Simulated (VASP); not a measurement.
These are PBE GGA, VASP's PBE PAW potentials (set 64) (plane waves; VASP) values and carry that method's errors.

Input for VASP

### POSCAR
```
CuRu36 less a layer
1
    8.1480306696    -0.0000000000     0.0000000000
    4.0740153348     7.0564020210     0.0000000000
    0.0000000000     0.0000000000    20.4066461584
Ru Cu
27 1
Direct
  0.0000000000   0.0000000000   0.4476000000
  0.3333330000   0.0000000000   0.4476000000
  0.6666670000   0.0000000000   0.4476000000
  0.0000000000   0.3333330000   0.4476000000
  0.3333330000   0.3333330000   0.4476000000
  0.6666670000   0.3333330000   0.4476000000
  0.0000000000   0.6666670000   0.4476000000
  0.3333330000   0.6666670000   0.4476000000
  0.6666670000   0.6666670000   0.4476000000
 -0.1111110000   0.2222220000   0.5524000000
  0.2222220000   0.2222220000   0.5524000000
  0.5555560000   0.2222220000   0.5524000000
 -0.1111110000   0.5555560000   0.5524000000
  0.2222220000   0.5555560000   0.5524000000
  0.5555560000   0.5555560000   0.5524000000
 -0.1111110000   0.8888890000   0.5524000000
  0.2222220000   0.8888890000   0.5524000000
  0.5555560000   0.8888890000   0.5524000000
  0.0000000000   0.0000000000   0.6571990000
  0.3333330000   0.0000000000   0.6571990000
  0.6666670000   0.0000000000   0.6571990000
  0.0000000000   0.3333330000   0.6571990000
  0.3333330000   0.3333330000   0.6571990000
  0.6666670000   0.3333330000   0.6571990000
  0.0000000000   0.6666670000   0.6571990000
  0.3333330000   0.6666670000   0.6571990000
  0.6666670000   0.6666670000   0.6571990000
  0.4444440000   0.4444440000   0.7416060000
```

File KPOINTS:
```
Automatic
0
Monkhorst Pack
  2 2 1
```

INCAR:
```
! general
SYSTEM =CuRu36 less a layer
PREC   =Normal
ENCUT  =400   ! plane-wave cut-off (eV)
LREAL  =Auto   ! projection in real space or not
LASPH  =.TRUE.   ! aspherical one-centre terms
ISYM   =0

! electronic loop
EDIFF  =1E-5
NELM   =100
NELMIN =4
ALGO   =Fast   ! Davidson, then RMM-DIIS
LMAXMIX=4

! smearing
ISMEAR =1   ! Methfessel-Paxton
SIGMA  =0.1   ! width (eV)

! functional
GGA    =PE   ! PBE

! ions
IBRION =2   ! conjugate gradients
NSW    =60
ISIF   =2   ! forces and stress, cell fixed
EDIFFG =-0.03   ! ionic stop

! output
LWAVE  =.FALSE.
LCHARG =.FALSE.
```

POTCAR, in this order: Ru Cu (PBE.64 set). Program: vasp_std.

Output of the run:

**OUTCAR**
```
 ion  position               nearest neighbor table
   1  0.000  0.000  0.448-  16 2.65  17 2.65  10 2.65   3 2.72   2 2.72   8 2.72   4 2.72   6 2.72
                             7 2.72
   2  0.333  0.000  0.448-  17 2.65  11 2.65  18 2.65   1 2.72   4 2.72   5 2.72   8 2.72   9 2.72
                             3 2.72
   3  0.667  0.000  0.448-  18 2.65  16 2.65  12 2.65   1 2.72   6 2.72   7 2.72   9 2.72   5 2.72
                             2 2.72
   4  0.000  0.333  0.448-  10 2.65  11 2.65  13 2.65   6 2.72   5 2.72   2 2.72   1 2.72   9 2.72
                             7 2.72
   5  0.333  0.333  0.448-  11 2.65  12 2.65  14 2.65   4 2.72   2 2.72   3 2.72   7 2.72   6 2.72
                             8 2.72
   6  0.667  0.333  0.448-  12 2.65  10 2.65  15 2.65   4 2.72   1 2.72   3 2.72   5 2.72   9 2.72
                             8 2.72
   7  0.000  0.667  0.448-  13 2.65  14 2.65  16 2.65   9 2.72   8 2.72   3 2.72   1 2.72   5 2.72
                             4 2.72
   8  0.333  0.667  0.448-  14 2.65  17 2.65  15 2.65   7 2.72   1 2.72   2 2.72   9 2.72   6 2.72
                             5 2.72
   9  0.667  0.667  0.448-  15 2.65  13 2.65  18 2.65   7 2.72   3 2.72   2 2.72   4 2.72   8 2.72
                             6 2.72
  10  0.889  0.222  0.552-  22 2.65  24 2.65  19 2.65   6 2.65   4 2.65   1 2.65  12 2.72  11 2.72
                            17 2.72  16 2.72  15 2.72  13 2.72
  11  0.222  0.222  0.552-  22 2.65  23 2.65  20 2.65   5 2.65   4 2.65   2 2.65  10 2.72  17 2.72
                            18 2.72  13 2.72  12 2.72  14 2.72
  12  0.556  0.222  0.552-  24 2.65  21 2.65  23 2.65   6 2.65   3 2.65   5 2.65  10 2.72  16 2.72
                            18 2.72  11 2.72  15 2.72  14 2.72
...
```

File OSZICAR:
```
...
RMM:  13    -0.235302840652E+03   -0.20058E-04   -0.15067E-04  1738   0.362E-02    0.153E-02
RMM:  14    -0.235302860148E+03   -0.19496E-04   -0.86486E-05  1535   0.190E-02    0.148E-02
RMM:  15    -0.235302868887E+03   -0.87390E-05   -0.15825E-05  1025   0.187E-02
   2 F= -.23530287E+03 E0= -.23530476E+03  d E =-.932045E+00
       N       E                     dE             d eps       ncg     rms          rms(c)
DAV:   1    -0.235303472491E+03   -0.61234E-03   -0.14158E+00  1904   0.278E+00    0.198E-01
RMM:   2    -0.235305210841E+03   -0.17383E-02   -0.16877E-02  1973   0.624E-01    0.198E-01
RMM:   3    -0.235305351145E+03   -0.14030E-03   -0.65461E-03  2010   0.233E-01    0.146E-01
RMM:   4    -0.235305708575E+03   -0.35743E-03   -0.26341E-03  2393   0.114E-01    0.177E-01
RMM:   5    -0.235305207183E+03    0.50139E-03   -0.84779E-04  2073   0.708E-02    0.581E-02
RMM:   6    -0.235305223221E+03   -0.16037E-04   -0.44173E-04  1989   0.768E-02    0.466E-02
RMM:   7    -0.235305212330E+03    0.10891E-04   -0.20395E-04  1822   0.363E-02    0.256E-02
RMM:   8    -0.235305209712E+03    0.26178E-05   -0.76075E-05  1419   0.324E-02
   3 F= -.23530521E+03 E0= -.23530694E+03  d E =-.934386E+00
       N       E                     dE             d eps       ncg     rms          rms(c)
DAV:   1    -0.235361427934E+03   -0.56216E-01   -0.35935E+01  1632   0.132E+01    0.120E+00
RMM:   2    -0.235424535562E+03   -0.63108E-01   -0.63846E-01  1960   0.402E+00    0.129E+00
RMM:   3    -0.235418459798E+03    0.60758E-02   -0.24616E-01  2144   0.175E+00    0.666E-01
RMM:   4    -0.235444395432E+03   -0.25936E-01   -0.12429E-01  2378   0.682E-01    0.120E+00
RMM:   5    -0.235419480905E+03    0.24915E-01   -0.39904E-02  2075   0.410E-01    0.384E-01
RMM:   6    -0.235419837330E+03   -0.35642E-03   -0.21588E-02  2262   0.390E-01    0.321E-01
RMM:   7    -0.235418587916E+03    0.12494E-02   -0.74824E-03  1893   0.193E-01    0.118E-01
RMM:   8    -0.235418583661E+03    0.42549E-05   -0.31554E-03  2389   0.121E-01    0.639E-02
RMM:   9    -0.235418574586E+03    0.90755E-05   -0.70870E-04  2031   0.498E-02    0.405E-02
RMM:  10    -0.235418602159E+03   -0.27573E-04   -0.29778E-04  2122   0.350E-02    0.398E-02
RMM:  11    -0.235418588927E+03    0.13233E-04   -0.11143E-04  1579   0.317E-02    0.109E-02
RMM:  12    -0.235418595108E+03   -0.61814E-05   -0.43313E-05  1222   0.160E-02
   4 F= -.23541860E+03 E0= -.23542128E+03  d E =-.113385E+00
       N       E                     dE             d eps       ncg     rms          rms(c)
DAV:   1    -0.235419522643E+03   -0.93372E-03   -0.80816E-01  1728   0.197E+00    0.181E-01
RMM:   2    -0.235420877637E+03   -0.13550E-02   -0.13042E-02  1967   0.551E-01    0.180E-01
RMM:   3    -0.235420842482E+03    0.35155E-04   -0.49554E-03  2069   0.215E-01    0.115E-01
RMM:   4    -0.235421358376E+03   -0.51589E-03   -0.25383E-03  2396   0.944E-02    0.179E-01
RMM:   5    -0.235420802911E+03    0.55547E-03   -0.95316E-04  2034   0.614E-02    0.586E-02
RMM:   6    -0.235420809118E+03   -0.62078E-05   -0.50552E-04  2171   0.546E-02    0.460E-02
RMM:   7    -0.235420786644E+03    0.22474E-04   -0.14538E-04  1774   0.316E-02    0.147E-02
RMM:   8    -0.235420787159E+03   -0.51531E-06   -0.44521E-05  1213   0.165E-02
   5 F= -.23542079E+03 E0= -.23542370E+03  d E =-.115577E+00
       N       E                     dE             d eps       ncg     rms          rms(c)
DAV:   1    -0.235428405063E+03   -0.76184E-02   -0.54638E+00  1648   0.513E+00    0.443E-01
RMM:   2    -0.235439102980E+03   -0.10698E-01   -0.95530E-02  1939   0.153E+00    0.588E-01
RMM:   3    -0.235438362740E+03    0.74024E-03   -0.40023E-02  2280   0.619E-01    0.372E-01
RMM:   4    -0.235437830903E+03    0.53184E-03   -0.13185E-02  2389   0.265E-01    0.306E-01
RMM:   5    -0.235436622491E+03    0.12084E-02   -0.41102E-03  2043   0.198E-01    0.167E-01
RMM:   6    -0.235436484128E+03    0.13836E-03   -0.30535E-03  2142   0.208E-01    0.105E-01
RMM:   7    -0.235436440332E+03    0.43795E-04   -0.14069E-03  2073   0.836E-02    0.532E-02
RMM:   8    -0.235436423352E+03    0.16980E-04   -0.56477E-04  2151   0.435E-02    0.271E-02
RMM:   9    -0.235436417800E+03    0.55517E-05   -0.16516E-04  1799   0.247E-02    0.154E-02
RMM:  10    -0.235436415495E+03    0.23049E-05   -0.41216E-05  1161   0.235E-02
   6 F= -.23543642E+03 E0= -.23543959E+03  d E =-.156283E-01
       N       E                     dE             d eps       ncg     rms          rms(c)
DAV:   1    -0.235436424997E+03   -0.71972E-05   -0.54697E-03  1920   0.162E-01    0.139E-02
RMM:   2    -0.235436439511E+03   -0.14514E-04   -0.11995E-04  1718   0.550E-02    0.187E-02
RMM:   3    -0.235436439296E+03    0.21509E-06   -0.50470E-05  1264   0.238E-02    0.125E-02
RMM:   4    -0.235436438414E+03    0.88235E-06   -0.13090E-05   933   0.174E-02
   7 F= -.23543644E+03 E0= -.23543963E+03  d E =-.156513E-01
       N       E                     dE             d eps       ncg     rms          rms(c)
DAV:   1    -0.235437269729E+03   -0.83043E-03   -0.45852E-01  1728   0.162E+00    0.944E-02
RMM:   2    -0.235437770084E+03   -0.50036E-03   -0.55699E-03  1806   0.415E-01    0.853E-02
RMM:   3    -0.235437998562E+03   -0.22848E-03   -0.33300E-03  2173   0.192E-01    0.647E-02
RMM:   4    -0.235438110650E+03   -0.11209E-03   -0.88980E-04  2311   0.611E-02    0.851E-02
RMM:   5    -0.235437992629E+03    0.11802E-03   -0.32097E-04  1982   0.353E-02    0.348E-02
RMM:   6    -0.235437996536E+03   -0.39072E-05   -0.17938E-04  1983   0.344E-02    0.336E-02
RMM:   7    -0.235437977142E+03    0.19394E-04   -0.48265E-05  1342   0.241E-02    0.833E-03
RMM:   8    -0.235437977801E+03   -0.65844E-06   -0.16477E-05   955   0.169E-02
   8 F= -.23543798E+03 E0= -.23544111E+03  d E =-.153939E-02
       N       E                     dE             d eps       ncg     rms          rms(c)
DAV:   1    -0.235437990090E+03   -0.12948E-04   -0.17277E-01  1728   0.997E-01    0.577E-02
RMM:   2    -0.235438191259E+03   -0.20117E-03   -0.22898E-03  1853   0.255E-01    0.524E-02
RMM:   3    -0.235438277358E+03   -0.86099E-04   -0.13081E-03  2153   0.121E-01    0.366E-02
RMM:   4    -0.235438305901E+03   -0.28544E-04   -0.29668E-04  1962   0.385E-02    0.417E-02
RMM:   5    -0.235438283748E+03    0.22153E-04   -0.11776E-04  1536   0.270E-02    0.235E-02
RMM:   6    -0.235438285135E+03   -0.13867E-05   -0.64937E-05  1402   0.224E-02
   9 F= -.23543829E+03 E0= -.23544137E+03  d E =-.184672E-02
       N       E                     dE             d eps       ncg     rms          rms(c)
DAV:   1    -0.235438435324E+03   -0.15158E-03   -0.45918E-01  1696   0.162E+00    0.850E-02
RMM:   2    -0.235439111197E+03   -0.67587E-03   -0.51403E-03  1884   0.362E-01    0.130E-01
RMM:   3    -0.235439093389E+03    0.17807E-04   -0.26591E-03  2160   0.153E-01    0.613E-02
RMM:   4    -0.235439109126E+03   -0.15736E-04   -0.55824E-04  2189   0.620E-02    0.582E-02
RMM:   5    -0.235439060159E+03    0.48967E-04   -0.14815E-04  1736   0.353E-02    0.256E-02
RMM:   6    -0.235439070960E+03   -0.10801E-04   -0.14009E-04  1836   0.327E-02    0.295E-02
RMM:   7    -0.235439056396E+03    0.14563E-04   -0.47526E-05  1248   0.233E-02    0.838E-03
RMM:   8    -0.235439056512E+03   -0.11567E-06   -0.16099E-05   945   0.198E-02
  10 F= -.23543906E+03 E0= -.23544208E+03  d E =-.771377E-03
       N       E                     dE             d eps       ncg     rms          rms(c)
DAV:   1    -0.235439054097E+03    0.22991E-05   -0.55894E-02  1728   0.564E-01    0.294E-02
RMM:   2    -0.235439128764E+03   -0.74666E-04   -0.62719E-04  1890   0.126E-01    0.416E-02
RMM:   3    -0.235439134079E+03   -0.53149E-05   -0.33225E-04  1899   0.535E-02    0.229E-02
RMM:   4    -0.235439133676E+03    0.40294E-06   -0.62908E-05  1406   0.295E-02
  11 F= -.23543913E+03 E0= -.23544213E+03  d E =-.848541E-03
```

File OUTCAR:
```
------------------------ aborting loop because EDIFF is reached ----------------------------------------
  FORCE on cell =-STRESS in cart. coord.  units (eV):
  Direction    XX          YY          ZZ          XY          YZ          ZX
  --------------------------------------------------------------------------------------
  Total      -25.9234006    -25.9040871     -0.1652854     -0.0123475      0.0004936     -0.0077348
  in kB      -35.3993224    -35.3729491     -0.2257030     -0.0168610      0.0006740     -0.0105621
  external PRESSURE =     -23.6659915 kB  Pullay stress =       0.0000000 kB
  volume of cell :     1173.30
      direct lattice vectors                 reciprocal lattice vectors
     8.148030670  0.000000000  0.000000000     0.122729042 -0.070857641  0.000000000
     4.074015335  7.056402021  0.000000000     0.000000000  0.141715282  0.000000000
     0.000000000  0.000000000 20.406646158     0.000000000  0.000000000  0.049003643
 POSITION                                       TOTAL-FORCE (eV/Angst)
 -----------------------------------------------------------------------------------
     12.22104      7.05582      9.19315         0.003902      0.002069     -0.000448
      6.78930      7.05611      9.18993        -0.008005      0.007358      0.003630
      5.43256      0.00252      9.20015         0.006293      0.003186      0.009966
      9.50542      2.35165      9.18993         0.000396     -0.010032      0.002090
      4.08134      2.35636      9.20646        -0.010581     -0.006307      0.021918
      6.78479      2.35455      9.20601         0.011868     -0.004439      0.023426
      2.71846      4.70347      9.20015         0.006105      0.003548      0.010003
      5.43150      4.69852      9.20600         0.002246      0.012224      0.023441
      8.14599      4.70309      9.20282        -0.000567     -0.000508      0.000235
      8.15891      1.56309     11.26375        -0.007652     -0.001334     -0.012806
      2.70571      1.56214     11.26510        -0.000285     -0.000371     -0.021655
      5.43190      1.56345     11.26008         0.000439      0.008064     -0.012843
      9.50852      3.91987     11.26568        -0.009368      0.004765     -0.000040
      4.06994      3.92244     11.26008         0.007339     -0.003899     -0.012883
      6.79267      3.92175     11.26116        -0.010715     -0.006358     -0.023025
     10.86222      6.27131     11.26610        -0.001126     -0.000832     -0.011794
      5.43313      6.28428     11.26374        -0.004805     -0.006262     -0.012783
      8.14897      6.27469     11.26568        -0.000422     -0.010777     -0.000040
     12.22137      7.05602     13.32868         0.010086      0.005634     -0.001916
      2.71618      0.00023     13.33176         0.005502     -0.006823     -0.004818
      5.43134      0.00500     13.33150         0.001063     -0.001776     -0.000629
      1.35829      2.35217     13.33176        -0.002982      0.007913     -0.004788
      4.05935      2.34367     13.33296         0.003320      0.001761      0.016710
      6.80285      2.34519     13.33255        -0.004283      0.003191     -0.004244
      2.72000      4.70118     13.33149        -0.001518      0.004281      0.002373
      5.43242      4.71884     13.33254         0.000770     -0.005617     -0.004201
      8.14355      4.70168     13.33073         0.001844      0.000867     -0.004920
      5.43293      3.13670     15.34463         0.001136      0.000477      0.020042
 -----------------------------------------------------------------------------------
    total drift:                                0.017634      0.015388     -0.129857
  FREE ENERGIE OF THE ION-ELECTRON SYSTEM (eV)
  ---------------------------------------------------
  free  energy   TOTEN  =      -235.4391336757 eV

  energy  without entropy=     -235.4481287464  energy(sigma->0) =     -235.44213203

 reached required accuracy - stopping structural energy minimisation
```
(Selected blocks of OUTCAR.)

### CONTCAR
```
CuRu36 less a layer
   1.00000000000000
     8.1480306696000007    0.0000000000000000    0.0000000000000000
     4.0740153348000003    7.0564020210000002    0.0000000000000000
     0.0000000000000000    0.0000000000000000   20.4066461584000010
  Ru              Cu
    27     1
Direct
     0.9999176601189487    0.9999174115044789    0.4504977541290657
     0.3332648323989931    0.9999590955944423    0.4503398355459256
     0.6665535042718477    0.0003576651422787    0.4508409838600243
     0.9999593488243217    0.3332644623826460    0.4503400773454721
     0.3339327185000839    0.3339328111888276    0.4511501624874822
     0.6658531412136500    0.3336752600177310    0.4511279279997291
     0.0003574041320428    0.6665535579818532    0.4508407623041137
     0.3336758942737702    0.6658525717916378    0.4511277447583026
     0.6665001701122903    0.6664999768017322    0.4509716006996143
     0.8905784198839293    0.2215140377840548    0.5519647657426172
     0.2213793312553783    0.2213792927656722    0.5520309652462716
     0.5558698731596827    0.2215650182033344    0.5517849581527985
     0.8892192136076752    0.5555055451274132    0.5520592864793565
     0.2215651641514848    0.5558699223567405    0.5517848351701807
     0.5557722014677692    0.5557724628732313    0.5518376496779998
     0.8887403418351423    0.8887402276034565    0.5520800742456047
     0.2215141152734508    0.8905783502502904    0.5519645235315086
     0.5555055591505328    0.8892193227288762    0.5520593838524578
     0.9999450583477265    0.9999451788975448    0.6531536317486829
     0.3333378461310271    0.0000322830610259    0.6533046825990028
     0.6662294342303468    0.0007083479774450    0.6532918902222815
     0.0000318677393680    0.3333385037011065    0.6533046354904328
     0.3321336331783310    0.3321331796746199    0.6533636197934481
     0.6687319041528483    0.3323497515381437    0.6533433085370681
     0.0007083568950166    0.6662295043825047    0.6532916920350529
     0.3323492071208622    0.6687324358979067    0.6533431441150670
     0.6662997420041435    0.6662999646036418    0.6532544640051688
     0.4445190565693453    0.4445188581673737    0.7519426402252534
```

The cell holds a wide vacuum, so values per volume refer to the whole cell.

The cell is a thin slab with vacuum, built from Ru (hcp): a Cu adatom in a threefold hollow of the close-packed face (the fcc hollow, with no second-layer atom beneath it), which is one end of a hop between hollow sites.
